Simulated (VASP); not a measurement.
OSZICAR of a VASP run on CaCl$_{2}$ (sg58):

OSZICAR:
```
...
RMM:   8    -0.104921099824E+01   -0.21301E-05   -0.27466E-05  4657   0.800E-03
RMM:   9    -0.104921146254E+01   -0.46430E-06   -0.51735E-05  4523   0.457E-03
RMM:  10    -0.104921162421E+01   -0.16167E-06   -0.13450E-05  4409   0.308E-03
RMM:  11    -0.104921167867E+01   -0.54459E-07   -0.16176E-05  4327   0.241E-03
RMM:  12    -0.104921169633E+01   -0.17659E-07   -0.60575E-06  4210   0.209E-03
RMM:  13    -0.104921170254E+01   -0.62079E-08   -0.57749E-06  4018   0.196E-03
RMM:  14    -0.104921170533E+01   -0.27968E-08   -0.25507E-06  3883   0.190E-03
RMM:  15    -0.104921170534E+01   -0.65927E-11   -0.35159E-06  3765   0.187E-03
RMM:  16    -0.104921170601E+01   -0.67411E-09   -0.24282E-06  3678   0.186E-03
 Linear response to external field (no local field effect), progress :
  Direction:   2
       N       E                     dE             d eps       ncg     rms          rms(c)
RMM:   1    -0.971871508511E+00   -0.97187E+00   -0.27295E+00  4361   0.607E+00
RMM:   2    -0.995413924325E+00   -0.23542E-01   -0.14003E-01  4230   0.133E+00
RMM:   3    -0.100106313130E+01   -0.56492E-02   -0.30884E-02  4688   0.502E-01
RMM:   4    -0.100238339018E+01   -0.13203E-02   -0.42165E-03  4735   0.183E-01
RMM:   5    -0.100259891942E+01   -0.21553E-03   -0.10687E-03  4890   0.815E-02
RMM:   6    -0.100264249324E+01   -0.43574E-04   -0.21761E-04  4805   0.359E-02
RMM:   7    -0.100265220053E+01   -0.97073E-05   -0.16079E-04  4993   0.179E-02
RMM:   8    -0.100265441611E+01   -0.22156E-05   -0.55149E-05  4880   0.894E-03
RMM:   9    -0.100265491843E+01   -0.50232E-06   -0.60039E-05  4762   0.514E-03
RMM:  10    -0.100265509304E+01   -0.17461E-06   -0.17303E-05  4665   0.339E-03
RMM:  11    -0.100265514847E+01   -0.55427E-07   -0.19282E-05  4554   0.261E-03
RMM:  12    -0.100265516662E+01   -0.18153E-07   -0.83451E-06  4372   0.224E-03
RMM:  13    -0.100265517262E+01   -0.59943E-08   -0.83176E-06  4175   0.207E-03
RMM:  14    -0.100265517500E+01   -0.23801E-08   -0.52082E-06  4063   0.200E-03
RMM:  15    -0.100265517577E+01   -0.77203E-09   -0.34361E-06  3929   0.197E-03
RMM:  16    -0.100265517513E+01    0.64391E-09   -0.50142E-06  3829   0.196E-03
 Linear response to external field (no local field effect), progress :
  Direction:   3
       N       E                     dE             d eps       ncg     rms          rms(c)
RMM:   1    -0.975611883037E+00   -0.97561E+00   -0.27429E+00  4364   0.607E+00
RMM:   2    -0.100039387979E+01   -0.24782E-01   -0.13792E-01  4264   0.133E+00
RMM:   3    -0.100605096826E+01   -0.56571E-02   -0.32375E-02  4751   0.505E-01
RMM:   4    -0.100733176222E+01   -0.12808E-02   -0.40713E-03  4732   0.182E-01
RMM:   5    -0.100754621951E+01   -0.21446E-03   -0.10149E-03  4928   0.801E-02
RMM:   6    -0.100758517750E+01   -0.38958E-04   -0.19960E-04  4836   0.354E-02
RMM:   7    -0.100759441812E+01   -0.92406E-05   -0.18574E-04  5005   0.174E-02
RMM:   8    -0.100759640241E+01   -0.19843E-05   -0.39601E-05  4900   0.853E-03
RMM:   9    -0.100759685392E+01   -0.45151E-06   -0.75557E-05  4810   0.488E-03
RMM:  10    -0.100759700339E+01   -0.14947E-06   -0.14310E-05  4685   0.321E-03
RMM:  11    -0.100759704683E+01   -0.43432E-07   -0.22863E-05  4559   0.247E-03
RMM:  12    -0.100759706167E+01   -0.14841E-07   -0.38503E-06  4362   0.213E-03
RMM:  13    -0.100759706557E+01   -0.39083E-08   -0.90439E-06  4171   0.199E-03
RMM:  14    -0.100759706948E+01   -0.39009E-08   -0.16663E-06  4057   0.192E-03
RMM:  15    -0.100759706925E+01    0.22932E-09   -0.43661E-06  3885   0.189E-03
RMM:  16    -0.100759707092E+01   -0.16784E-08   -0.34177E-06  3809   0.188E-03
 Linear response to external field, progress :
  Direction:   1
       N       E                     dE             d eps       ncg     rms          rms(c)
RMM:   1    -0.101392921667E+01   -0.10139E+01   -0.28473E+00  4217   0.613E+00
RMM:   2    -0.104059727224E+01   -0.26668E-01   -0.15535E-01  4067   0.134E+00    0.231E+00
RMM:   3    -0.918958643461E+00    0.12164E+00   -0.27602E-01  3715   0.220E+00    0.106E+00
RMM:   4    -0.931082686619E+00   -0.12124E-01   -0.16655E-01  4007   0.163E+00    0.339E-01
RMM:   5    -0.953686328854E+00   -0.22604E-01   -0.19816E-02  4123   0.607E-01    0.946E-02
RMM:   6    -0.952808825427E+00    0.87750E-03   -0.52417E-03  4461   0.261E-01    0.620E-02
RMM:   7    -0.953668539974E+00   -0.85971E-03   -0.13440E-03  4502   0.109E-01    0.418E-02
RMM:   8    -0.954552853839E+00   -0.88431E-03   -0.14860E-04  4185   0.540E-02    0.557E-03
RMM:   9    -0.954450481413E+00    0.10237E-03   -0.12150E-04  4667   0.221E-02    0.535E-03
RMM:  10    -0.954490125009E+00   -0.39644E-04   -0.32933E-05  4824   0.971E-03    0.279E-03
RMM:  11    -0.954508166332E+00   -0.18041E-04   -0.11840E-05  4840   0.466E-03    0.371E-04
RMM:  12    -0.954501611178E+00    0.65552E-05   -0.25739E-06  4895   0.277E-03    0.168E-04
RMM:  13    -0.954501749002E+00   -0.13782E-06   -0.17245E-06  4850   0.205E-03    0.167E-04
RMM:  14    -0.954502433285E+00   -0.68428E-06    0.21817E-06  4547   0.184E-03    0.800E-05
RMM:  15    -0.954502039759E+00    0.39353E-06    0.22319E-07  4751   0.167E-03    0.392E-05
RMM:  16    -0.954502064910E+00   -0.25151E-07    0.17129E-06  4245   0.160E-03    0.235E-05
RMM:  17    -0.954502355791E+00   -0.29088E-06   -0.13500E-06  3975   0.158E-03    0.845E-06
 Linear response to external field, progress :
  Direction:   2
       N       E                     dE             d eps       ncg     rms          rms(c)
RMM:   1    -0.971871508511E+00   -0.97187E+00   -0.27295E+00  4361   0.607E+00
RMM:   2    -0.995369188373E+00   -0.23498E-01   -0.13959E-01  4206   0.132E+00    0.227E+00
RMM:   3    -0.877415175410E+00    0.11795E+00   -0.25730E-01  3620   0.222E+00    0.105E+00
RMM:   4    -0.888177350964E+00   -0.10762E-01   -0.14940E-01  4041   0.162E+00    0.362E-01
RMM:   5    -0.908695459435E+00   -0.20518E-01   -0.18423E-02  4184   0.613E-01    0.109E-01
RMM:   6    -0.908178925726E+00    0.51653E-03   -0.57760E-03  4622   0.287E-01    0.643E-02
RMM:   7    -0.909246548036E+00   -0.10676E-02   -0.17003E-03  4705   0.120E-01    0.446E-02
RMM:   8    -0.910088463605E+00   -0.84192E-03   -0.49271E-04  4636   0.657E-02    0.145E-02
RMM:   9    -0.909925462709E+00    0.16300E-03   -0.35638E-04  4920   0.306E-02    0.500E-03
RMM:  10    -0.909962001001E+00   -0.36538E-04   -0.21459E-04  5062   0.142E-02    0.321E-03
RMM:  11    -0.909933822342E+00    0.28179E-04   -0.26360E-05  4771   0.773E-03    0.121E-03
RMM:  12    -0.909924518514E+00    0.93038E-05    0.18216E-05  5094   0.447E-03    0.263E-04
RMM:  13    -0.909926307369E+00   -0.17889E-05   -0.15557E-04  5055   0.281E-03    0.328E-04
RMM:  14    -0.909927557256E+00   -0.12499E-05   -0.56119E-05  4955   0.222E-03    0.111E-04
RMM:  15    -0.909927715711E+00   -0.15845E-06   -0.46982E-05  5087   0.189E-03    0.676E-05
RMM:  16    -0.909927101567E+00    0.61414E-06   -0.28764E-05  4758   0.175E-03    0.207E-05
RMM:  17    -0.909927918529E+00   -0.81696E-06   -0.53053E-05  4379   0.170E-03    0.138E-05
RMM:  18    -0.909927796933E+00    0.12160E-06   -0.35158E-05  4133   0.168E-03    0.951E-06
 Linear response to external field, progress :
  Direction:   3
       N       E                     dE             d eps       ncg     rms          rms(c)
RMM:   1    -0.975611883037E+00   -0.97561E+00   -0.27429E+00  4364   0.607E+00
RMM:   2    -0.100039352924E+01   -0.24782E-01   -0.13792E-01  4241   0.133E+00    0.224E+00
RMM:   3    -0.888249125185E+00    0.11214E+00   -0.25134E-01  3606   0.218E+00    0.103E+00
RMM:   4    -0.900744658311E+00   -0.12496E-01   -0.15601E-01  4079   0.162E+00    0.337E-01
RMM:   5    -0.921501459310E+00   -0.20757E-01   -0.18120E-02  4204   0.617E-01    0.931E-02
RMM:   6    -0.920915266004E+00    0.58619E-03   -0.62837E-03  4674   0.294E-01    0.671E-02
RMM:   7    -0.920981669195E+00   -0.66403E-04   -0.13772E-03  4730   0.115E-01    0.854E-02
RMM:   8    -0.921707040834E+00   -0.72537E-03   -0.35230E-04  4551   0.600E-02    0.425E-02
RMM:   9    -0.922027159388E+00   -0.32012E-03   -0.17504E-04  4913   0.252E-02    0.302E-02
RMM:  10    -0.922095090434E+00   -0.67931E-04   -0.77468E-05  4811   0.119E-02    0.245E-02
RMM:  11    -0.922163426999E+00   -0.68337E-04   -0.30690E-05  4564   0.921E-03    0.165E-02
RMM:  12    -0.922243631114E+00   -0.80204E-04   -0.13936E-05  4283   0.797E-03    0.589E-03
RMM:  13    -0.922257370292E+00   -0.13739E-04   -0.40081E-06  4736   0.350E-03    0.497E-03
RMM:  14    -0.922295332252E+00   -0.37962E-04   -0.51806E-06  4184   0.367E-03    0.104E-03
RMM:  15    -0.922300069816E+00   -0.47376E-05   -0.14633E-06  4703   0.226E-03    0.492E-04
RMM:  16    -0.922300808312E+00   -0.73850E-06   -0.20421E-06  4945   0.182E-03    0.275E-04
RMM:  17    -0.922302804824E+00   -0.19965E-05   -0.10338E-06  4683   0.170E-03    0.634E-05
RMM:  18    -0.922302973751E+00   -0.16893E-06   -0.11550E-06  4434   0.165E-03    0.586E-05
RMM:  19    -0.922303641330E+00   -0.66758E-06   -0.45752E-07  4239   0.164E-03    0.824E-06
```

Problem. Which electronic solver shows in the log?

Solution. It is RMM-DIIS, here as the solver of the linear response to an electric field (LEPSILON = .TRUE.). These lines don't tell the ALGO of the ground state: the INCAR had ALGO = Normal, which uses blocked Davidson there.

Problem. Did the response to the field converge within the step limit, and is the last E the crystal's total energy?

Solution. The response converged: each loop shown stopped after at most 19 steps, far below NELM = 100. The E column belongs to the response and isn't the crystal's total energy. The run had EDIFF = 1E-8 (LDA (Ceperley-Alder, Perdew-Zunger), plane waves, VASP's LDA PAW potentials (set 64)).

The compound is CaCl2 in the sg58 structure. It was relaxed first, which changed the volume by -9 %.
